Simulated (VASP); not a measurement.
These are PBE GGA, VASP's PBE PAW potentials (set 64) (plane waves; VASP 6.6.1) values and carry that method's errors.

VASP input:

POSCAR:
```
AlNi
2.859710
  1.0000000000   0.0000000000   0.0000000000
  0.0000000000   1.0000000000   0.0000000000
  0.0000000000   0.0000000000   1.0000000000
Al Ni
1 1
direct
  0.4893310000   0.5037510000   0.5028790000
  0.0106690000  -0.0037510000  -0.0028790000
```

### INCAR
```
! general
SYSTEM  = AlNi
PREC    = Accurate
ENCUT   = 300
LREAL   = .False.   ! projection in real space or not
LASPH   = .True.   ! aspherical one-centre terms

! electronic loop
EDIFF   = 1E-6   ! SCF stop (eV)
NELM    = 100
ALGO    = Normal
LMAXMIX = 4   ! l cut-off of mixed one-centre charges

! smearing
ISMEAR  = 0
SIGMA   = 0.1   ! width (eV)

! functional
GGA     = PE   ! PBE

! ions
ISIF    = 2

! output
LWAVE   = .False.
LCHARG  = .False.
```

KPOINTS:
```
Automatic mesh
0
Gamma
9 9 9
0 0 0
```

POTCAR, in this order: Al Ni (PBE.64 set). Program: vasp_std.

The resulting files:

OSZICAR:
```
       N       E                     dE             d eps       ncg     rms          rms(c)
DAV:   1     0.269972853316E+02    0.26997E+02   -0.40619E+03  7676   0.877E+02
DAV:   2    -0.112246595437E+02   -0.38222E+02   -0.36101E+02  7374   0.168E+02
DAV:   3    -0.119413922155E+02   -0.71673E+00   -0.71281E+00  8730   0.285E+01
DAV:   4    -0.119505137011E+02   -0.91215E-02   -0.91189E-02  8270   0.307E+00
DAV:   5    -0.119507408256E+02   -0.22712E-03   -0.22712E-03  8272   0.486E-01    0.119E+01
DAV:   6    -0.135928779022E+02   -0.16421E+01   -0.55726E+01  8028   0.122E+02    0.150E+01
DAV:   7    -0.105298357465E+02    0.30630E+01   -0.16100E+01  8030   0.727E+01    0.102E+00
DAV:   8    -0.105251529842E+02    0.46828E-02   -0.34175E-01  8332   0.685E+00    0.103E+00
DAV:   9    -0.105105754197E+02    0.14578E-01   -0.56016E-02  8454   0.371E+00    0.160E-01
DAV:  10    -0.105103018663E+02    0.27355E-03   -0.88779E-04  8046   0.416E-01    0.831E-02
DAV:  11    -0.105102918535E+02    0.10013E-04   -0.38523E-05 10504   0.821E-02    0.260E-02
DAV:  12    -0.105102902810E+02    0.15725E-05   -0.22558E-06  4632   0.252E-02    0.470E-03
DAV:  13    -0.105102897936E+02    0.48739E-06   -0.67257E-07  3792   0.931E-03
   1 F= -.10510290E+02 E0= -.10508449E+02  d E =-.368200E-02
```

### OUTCAR
```
------------------------ aborting loop because EDIFF is reached ----------------------------------------
  FORCE on cell =-STRESS in cart. coord.  units (eV):
  Direction    XX          YY          ZZ          XY          YZ          ZX
  --------------------------------------------------------------------------------------
  Total        0.8729383      0.9031420      0.9048415     -0.0291852      0.0077495     -0.0223795
  in kB       59.8037148     61.8729211     61.9893524     -1.9994331      0.5309061     -1.5331889
  external PRESSURE =      61.2219961 kB  Pullay stress =       0.0000000 kB
  volume of cell :       23.39
      direct lattice vectors                 reciprocal lattice vectors
     2.859710000  0.000000000  0.000000000     0.349685807  0.000000000  0.000000000
     0.000000000  2.859710000  0.000000000     0.000000000  0.349685807  0.000000000
     0.000000000  0.000000000  2.859710000     0.000000000  0.000000000  0.349685807
 POSITION                                       TOTAL-FORCE (eV/Angst)
 -----------------------------------------------------------------------------------
      1.39934      1.44058      1.43809         0.399812     -0.141958     -0.108974
      0.03051      2.84898      2.85148        -0.399812      0.141958      0.108974
 -----------------------------------------------------------------------------------
    total drift:                                0.000729     -0.000571     -0.000543
  FREE ENERGIE OF THE ION-ELECTRON SYSTEM (eV)
  ---------------------------------------------------
  free  energy   TOTEN  =       -10.5102897936 eV

  energy  without entropy=      -10.5066077913  energy(sigma->0) =      -10.50844879
```
(Selected blocks of OUTCAR.)

At this cut-off the stress carries a Pulay error, which pulls relaxed volumes low.

The structure comes from a computed database's AlNi entry; how it stands against other phases isn't given here. The cell was not relaxed at this level, atoms are displaced from their ideal sites. The run is not spin-polarised, so no magnetic state was tried. The electron count is odd and the run is not spin-polarised, which forces a metal.
